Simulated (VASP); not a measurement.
# GdCuSi3 (I4mm) in VASP: single point with PBEsol+U

Aim: the single point of GdCuSi3 with PBEsol+U.

Everything below comes from runs of VASP 6.6.1. Logs are shortened: lines on timing, memory, paths and dates and some standing lists are left out, and cuts for length are marked.

**1. The cell of the first run**

The structure is tetragonal, space group I4mm (No. 107). The conventional cell has a = 4.235 Å, b = 4.235 Å, c = 9.154 Å, α = 90.00°, β = 90.00°, γ = 90.00°. Within 4.3 Å of Gd (site symmetry 4mm) lie 13 Si at 3.10 to 3.55 Å and 5 Cu at 3.25 to 3.31 Å and 4 Gd at 4.23 Å. Within 3.0 Å of Cu (site symmetry 4mm) lie 5 Si at 2.29 to 2.36 Å. Within 3.2 Å of Si (site symmetry 2mm) lie 2 Cu at 2.36 Å and 6 Si at 2.45 to 2.99 Å and 4 Gd at 3.10 to 3.14 Å. Within 3.0 Å of Si (site symmetry 4mm) lie 1 Cu at 2.29 Å and 4 Si at 2.45 Å.

**2. Single point, PBEsol+U, collinear spin, ferromagnetic start**

Contents of INCAR:

```
PREC = Accurate
ENCUT = 520
EDIFF = 1E-6
ISMEAR = -1
SIGMA = 0.05
LREAL = False
LASPH = True
NELM = 150
ALGO = Normal
ISIF = 2
LWAVE = False
LCHARG = False
ISPIN = 2
MAGMOM = 7 0 0 0 0
LORBIT = 11
LMAXMIX = 6
LDAU = True
LDAUTYPE = 2
LDAUL = 3 -1 -1
LDAUU = 6 0 0
LDAUJ = 0 0 0
LDAUPRINT = 1
GGA = PS
NBANDS = 32
```

Contents of KPOINTS:

```
regular mesh
0
Gamma
  8 8 8
```

Contents of POSCAR:

```
GdCuSi3
1.0
   -2.1172968151      2.1172968151      4.5768647116
    2.1172968151     -2.1172968151      4.5768647116
    2.1172968151      2.1172968151     -4.5768647116
Gd Cu Si
1 1 3
Direct
   -0.0086386395     -0.0086386395      0.0000000000
    0.3531459731      0.3531459731      0.0000000000
    0.2385653150      0.7385653150      0.5000000000
    0.7385653150      0.2385653150      0.5000000000
    0.6038630365      0.6038630365      0.0000000000
```

Potentials or basis: VASP PAW PBE potentials, release 64 (Gd, Cu, Si).

Started as:

```console
$ cat potpaw_PBE.64/Gd/POTCAR potpaw_PBE.64/Cu/POTCAR potpaw_PBE.64/Si/POTCAR > POTCAR
$ mpirun -np 1 vasp_std > vasp.out
```

OUTCAR:

```text
PREC = Accurate
   ENCUT = 520
   EDIFF = 1E-6
   ISMEAR = -1
   LREAL = False
   LASPH = True
   NELM = 150
   ISIF = 2
   ISPIN = 2
   LORBIT = 11
   GGA = PS

 ion  position               nearest neighbor table
   1  0.991  0.991  0.000-   3 3.10   4 3.10   4 3.10   3 3.10   3 3.14   4 3.14   4 3.14   3 3.14
                             5 3.17   5 3.17   5 3.17   5 3.17
   2  0.353  0.353  0.000-   5 2.29   4 2.36   3 2.36   3 2.36   4 2.36
   3  0.239  0.739  0.500-   2 2.36   2 2.36   5 2.45   5 2.45   4 2.99   4 2.99   4 2.99   4 2.99
                             1 3.10   1 3.10   1 3.14   1 3.14
   4  0.739  0.239  0.500-   2 2.36   2 2.36   5 2.45   5 2.45   3 2.99   3 2.99   3 2.99   3 2.99
                             1 3.10   1 3.10   1 3.14   1 3.14
   5  0.604  0.604  0.000-   2 2.29   3 2.45   4 2.45   4 2.45   3 2.45   1 3.17   1 3.17   1 3.17
                             1 3.17

  LATTYP: Found a body centered tetragonal cell.
 ALAT       =     4.2345936302
 C/A-ratio  =     2.1616547472

  Lattice vectors:

 A1 = (  -2.1172968151,   2.1172968151,   4.5768647116)
 A2 = (   2.1172968151,  -2.1172968151,   4.5768647116)
 A3 = (   2.1172968151,   2.1172968151,  -4.5768647116)

Analysis of symmetry for initial positions (statically):
=====================================================================
 Subroutine PRICEL returns:
 Original cell was already a primitive cell.

 Routine SETGRP: Setting up the symmetry group for a
 body centered tetragonal supercell.

 Subroutine GETGRP returns: Found  8 space group operations
 (whereof  8 operations were pure point group operations)
 out of a pool of 16 trial point group operations.

The static configuration has the point symmetry C_4v.

Analysis of symmetry for dynamics (positions and initial velocities):
=====================================================================
 Subroutine PRICEL returns:
 Original cell was already a primitive cell.

 Routine SETGRP: Setting up the symmetry group for a
 body centered tetragonal supercell.

 Subroutine GETGRP returns: Found  8 space group operations
 (whereof  8 operations were pure point group operations)
 out of a pool of 16 trial point group operations.

The dynamic configuration has the point symmetry C_4v.

Analysis of structural, dynamic, and magnetic symmetry:
=====================================================================
 Subroutine PRICEL returns:
 Original cell was already a primitive cell.

 Routine SETGRP: Setting up the symmetry group for a
 body centered tetragonal supercell.

 Subroutine GETGRP returns: Found  8 space group operations
 (whereof  8 operations were pure point group operations)
 out of a pool of 16 trial point group operations.

The overall configuration has the point symmetry C_4v.

 Subroutine INISYM returns: Found  8 space group operations
 (whereof  8 operations are pure point group operations),
 and found     1 'primitive' translations

[... 136 lines left out ...]
  energy-cutoff  :      520.00
  volume of cell :       82.07
 maximum number of plane-waves:      2232
 NGX is ok and might be reduce to    42
   NGX = 21   NGY = 21   NGZ = 21

atom =   1  type =  1  l = 3

 onsite density matrix

spin component  1

  0.9909  0.0000 -0.0001 -0.0000  0.0000  0.0000  0.0000
  0.0000  0.9906  0.0000  0.0000  0.0000  0.0000 -0.0000
 -0.0001  0.0000  0.9899 -0.0000 -0.0000  0.0000 -0.0000
 -0.0000  0.0000 -0.0000  0.9911  0.0000 -0.0000  0.0000
  0.0000  0.0000 -0.0000  0.0000  0.9899 -0.0000  0.0001
  0.0000  0.0000  0.0000 -0.0000 -0.0000  0.9910  0.0000
  0.0000 -0.0000 -0.0000  0.0000  0.0001  0.0000  0.9909

spin component  2

  0.0052 -0.0000 -0.0016 -0.0000  0.0000  0.0000  0.0000
 -0.0000  0.0047  0.0000 -0.0000  0.0000  0.0000  0.0000
 -0.0016  0.0000  0.0031 -0.0000 -0.0000  0.0000 -0.0000
 -0.0000 -0.0000 -0.0000  0.0058 -0.0000  0.0000  0.0000
  0.0000  0.0000 -0.0000 -0.0000  0.0031 -0.0000  0.0016
  0.0000  0.0000  0.0000  0.0000 -0.0000  0.0072  0.0000
  0.0000  0.0000 -0.0000  0.0000  0.0016  0.0000  0.0052

 occupancies and eigenvectors

  o =  0.0022  v =  0.0000  0.0000  0.0000  0.0000  0.0000  0.0000  0.0000  0.4751  0.0000  0.8799  0.0000 -0.0001 -0.0000  0.0001      0.0000  0.0000  0.0000  0.0000  0.0000  0.0000  0.0000  0.0000  0.0000  0.0000  0.0000  0.0000  0.0000  0.0000
  o =  0.0022  v =  0.0000  0.0000  0.0000  0.0000  0.0000  0.0000  0.0000  0.0001 -0.0000  0.0001  0.0000  0.8799 -0.0000 -0.4751      0.0000  0.0000  0.0000  0.0000  0.0000  0.0000  0.0000  0.0000  0.0000  0.0000  0.0000  0.0000  0.0000  0.0000
  o =  0.0047  v =  0.0000  0.0000  0.0000  0.0000  0.0000  0.0000  0.0000  0.0000  1.0000 -0.0000  0.0000  0.0000  0.0000 -0.0000      0.0000  0.0000  0.0000  0.0000  0.0000  0.0000  0.0000  0.0000  0.0000  0.0000  0.0000  0.0000  0.0000  0.0000
  o =  0.0058  v =  0.0000  0.0000  0.0000  0.0000  0.0000  0.0000  0.0000  0.0000 -0.0000 -0.0000  1.0000  0.0000 -0.0000  0.0000      0.0000  0.0000  0.0000  0.0000  0.0000  0.0000  0.0000  0.0000  0.0000  0.0000  0.0000  0.0000  0.0000  0.0000
  o =  0.0061  v =  0.0000  0.0000  0.0000  0.0000  0.0000  0.0000  0.0000  0.8799 -0.0000 -0.4751 -0.0000 -0.0001  0.0000 -0.0001      0.0000  0.0000  0.0000  0.0000  0.0000  0.0000  0.0000  0.0000  0.0000  0.0000  0.0000  0.0000  0.0000  0.0000
  o =  0.0061  v =  0.0000  0.0000  0.0000  0.0000  0.0000  0.0000  0.0000  0.0001  0.0000 -0.0001 -0.0000  0.4751  0.0000  0.8799      0.0000  0.0000  0.0000  0.0000  0.0000  0.0000  0.0000  0.0000  0.0000  0.0000  0.0000  0.0000  0.0000  0.0000
  o =  0.0072  v =  0.0000  0.0000  0.0000  0.0000  0.0000  0.0000  0.0000 -0.0000  0.0000 -0.0000 -0.0000  0.0000 -1.0000  0.0000      0.0000  0.0000  0.0000  0.0000  0.0000  0.0000  0.0000  0.0000  0.0000  0.0000  0.0000  0.0000  0.0000  0.0000
  o =  0.9899  v = -0.1537  0.0000 -0.9881 -0.0000  0.0000  0.0000  0.0000  0.0000  0.0000  0.0000  0.0000  0.0000  0.0000  0.0000      0.0000  0.0000  0.0000  0.0000  0.0000  0.0000  0.0000  0.0000  0.0000  0.0000  0.0000  0.0000  0.0000  0.0000
  o =  0.9899  v =  0.0000  0.0000  0.0000 -0.0000  0.9881 -0.0000 -0.1537  0.0000  0.0000  0.0000  0.0000  0.0000  0.0000  0.0000      0.0000  0.0000  0.0000  0.0000  0.0000  0.0000  0.0000  0.0000  0.0000  0.0000  0.0000  0.0000  0.0000  0.0000
  o =  0.9906  v =  0.0000 -1.0000 -0.0000 -0.0000  0.0000  0.0000 -0.0000  0.0000  0.0000  0.0000  0.0000  0.0000  0.0000  0.0000      0.0000  0.0000  0.0000  0.0000  0.0000  0.0000  0.0000  0.0000  0.0000  0.0000  0.0000  0.0000  0.0000  0.0000
  o =  0.9909  v =  0.0000 -0.0000  0.0000 -0.0000  0.1537 -0.0000  0.9881  0.0000  0.0000  0.0000  0.0000  0.0000  0.0000  0.0000      0.0000  0.0000  0.0000  0.0000  0.0000  0.0000  0.0000  0.0000  0.0000  0.0000  0.0000  0.0000  0.0000  0.0000
  o =  0.9909  v = -0.9881 -0.0000  0.1537  0.0000 -0.0000 -0.0000 -0.0000  0.0000  0.0000  0.0000  0.0000  0.0000  0.0000  0.0000      0.0000  0.0000  0.0000  0.0000  0.0000  0.0000  0.0000  0.0000  0.0000  0.0000  0.0000  0.0000  0.0000  0.0000
  o =  0.9910  v =  0.0000  0.0000  0.0000  0.0000  0.0000  1.0000  0.0000  0.0000  0.0000  0.0000  0.0000  0.0000  0.0000  0.0000      0.0000  0.0000  0.0000  0.0000  0.0000  0.0000  0.0000  0.0000  0.0000  0.0000  0.0000  0.0000  0.0000  0.0000
  o =  0.9911  v =  0.0000  0.0000  0.0000 -1.0000 -0.0000  0.0000 -0.0000  0.0000  0.0000  0.0000  0.0000  0.0000  0.0000  0.0000      0.0000  0.0000  0.0000  0.0000  0.0000  0.0000  0.0000  0.0000  0.0000  0.0000  0.0000  0.0000  0.0000  0.0000

 number of electron      41.0000000 magnetization       7.2018575

 Free energy of the ion-electron system (eV)
  ---------------------------------------------------
  ext. energy  EPLUGINS =         0.00000000
  ---------------------------------------------------
  free energy    TOTEN  =       -35.24804703 eV

  energy without entropy =      -35.23275944  energy(sigma->0) =      -35.24040323

 E-fermi :   8.1364     XC(G=0): -11.3918

 val. band max:        8.1286498255   @ k =   0.3750  -0.0000   0.0000
 cond. band min:       8.1367139963   @ k =  -0.1250  -0.2500   0.1250
 fundamental gap:      0.0080641709
 Fermi energy:         8.1363894439

 spin component 1

 k-point     1 :       0.0000    0.0000    0.0000
  band No.  band energies     occupation
      1     -37.7151      1.00000
      2     -15.1265      1.00000
      3     -15.0668      1.00000
      4     -15.0668      1.00000
      5      -4.7583      1.00000
      6      -0.3299      1.00000
[... 1673 lines left out ...]
     31      13.0222      0.00000
     32      13.6295      0.00000

 [... further k-points ...]
[... 5 lines left out ...]
  --------------------------------------------------------------------------------------
  -------------------------------------------------------------------------------------
  Total        0.1529335      0.1529335      0.1144896      0.0000000      0.0000000      0.0000000
  in kB        2.9855318      2.9855318      2.2350396      0.0000000      0.0000000      0.0000000
  external PRESSURE =       2.7353678 kB  Pullay stress =       0.0000000 kB

 VOLUME and BASIS-vectors are now :
 -----------------------------------------------------------------------------
  energy-cutoff  :      520.00
  volume of cell :       82.07
      direct lattice vectors                 reciprocal lattice vectors
    -2.117296815  2.117296815  4.576864712     0.000000000  0.236150169  0.109245091
     2.117296815 -2.117296815  4.576864712     0.236150169  0.000000000  0.109245091
     2.117296815  2.117296815 -4.576864712     0.236150169  0.236150169  0.000000000

 POSITION                                       TOTAL-FORCE (eV/Angst)
 -----------------------------------------------------------------------------------
      0.00000      0.00000      9.07465        -0.000000     -0.000000     -0.002588
      0.00000      0.00000      3.23260         0.000000      0.000000      0.035696
      2.11730      0.00000      2.18376        -0.000000      0.000000     -0.022687
      0.00000      2.11730      2.18376         0.000000     -0.000000     -0.022687
      0.00000      0.00000      5.52760        -0.000000     -0.000000      0.012266
 -----------------------------------------------------------------------------------
    total drift:                                0.000001      0.000001      0.000143

  FREE ENERGIE OF THE ION-ELECTRON SYSTEM (eV)
  ---------------------------------------------------
  free  energy   TOTEN  =       -35.2480470264 eV

  energy  without entropy=      -35.2327594412  energy(sigma->0) =      -35.24040323

 total charge

# of ion       s       p       d       f       tot
--------------------------------------------------
    1        2.018   5.582   0.598   6.962  15.160
    2        0.505   0.591   9.108   0.000  10.204
    3        0.792   0.838   0.000   0.000   1.631
    4        0.792   0.838   0.000   0.000   1.631
    5        0.762   0.907   0.000   0.000   1.668
--------------------------------------------------
tot          4.870   8.756   9.705   6.962  30.293

 magnetization (x)

# of ion       s       p       d       f       tot
--------------------------------------------------
    1       -0.005  -0.076   0.117   6.895   6.932
    2       -0.002  -0.007   0.003   0.000  -0.007
    3       -0.003  -0.010   0.000   0.000  -0.013
    4       -0.003  -0.010   0.000   0.000  -0.013
    5       -0.001  -0.006   0.000   0.000  -0.007
--------------------------------------------------
tot         -0.013  -0.109   0.120   6.895   6.893
```

It took 20 min on 1 thread of Intel Xeon Platinum 8259CL at 2.50GHz (Skylake/Cascade Lake), shared host; peak memory 0.51 GiB.

Results:

```
Free energy                                           : -35.2480 eV
Pressure                                              : 0.3 GPa
Largest force                                         : 0.036 eV/Å
Net moment                                            : 7.20 μB per cell
Site moments                                          : Gd +6.93; Cu -0.01; Si -0.01 μB
Valence electrons inside the program's atomic spheres : Gd 15.16; Cu 10.20; Si 1.63, 1.67 (each value once)
```

Forces on the atoms (eV/Å):
```
Gd   0.000  0.000 -0.003
Cu   0.000  0.000  0.036
Si   0.000  0.000 -0.023
Si   0.000  0.000 -0.023
Si   0.000  0.000  0.012
```

Levels at points of the mesh, in eV from the Fermi level:
Spin up:
```tsv
k point	band 21	band 22	band 23	band 24	band 25	band 26	band 27	band 28
(0.00, 0.00, 0.00)	-3.79	-3.79	-1.55	-0.68	-0.67	-0.67	1.23	2.78
(0.50, 0.00, 0.00)	-3.68	-2.42	-1.81	-1.18	-0.12	-0.06	0.80	1.98
(0.50, 0.50, 0.00)	-3.85	-3.76	-3.51	1.37	2.10	2.19	2.49	3.06
(0.50, 0.50, 0.50)	-3.67	-2.26	-0.19	-0.19	0.57	1.32	1.36	1.50
```
Spin down:
```tsv
k point	band 15	band 16	band 17	band 18	band 19	band 20
(0.00, 0.00, 0.00)	-3.74	-1.36	-0.69	-0.69	-0.45	1.79
(0.50, 0.00, 0.00)	-2.27	-1.81	-1.16	-0.05	0.32	1.02
(0.50, 0.50, 0.00)	-3.63	-3.33	1.46	1.87	2.51	2.57
(0.50, 0.50, 0.50)	-2.05	0.27	0.27	0.71	0.91	1.78
```

Eigenvalues of the final occupation matrices:
```
    site  spin  trace                         eigenvalues
site 1 f     1   6.93  0.99 0.99 0.99 0.99 0.99 0.99 0.99
site 1 f     2   0.03  0.00 0.00 0.00 0.01 0.01 0.01 0.01
```

Caveat: the PAW data sets were made with another functional, which shifts forces and pressure a little; spin-orbit coupling is left out, which moves the levels of the heavy elements.
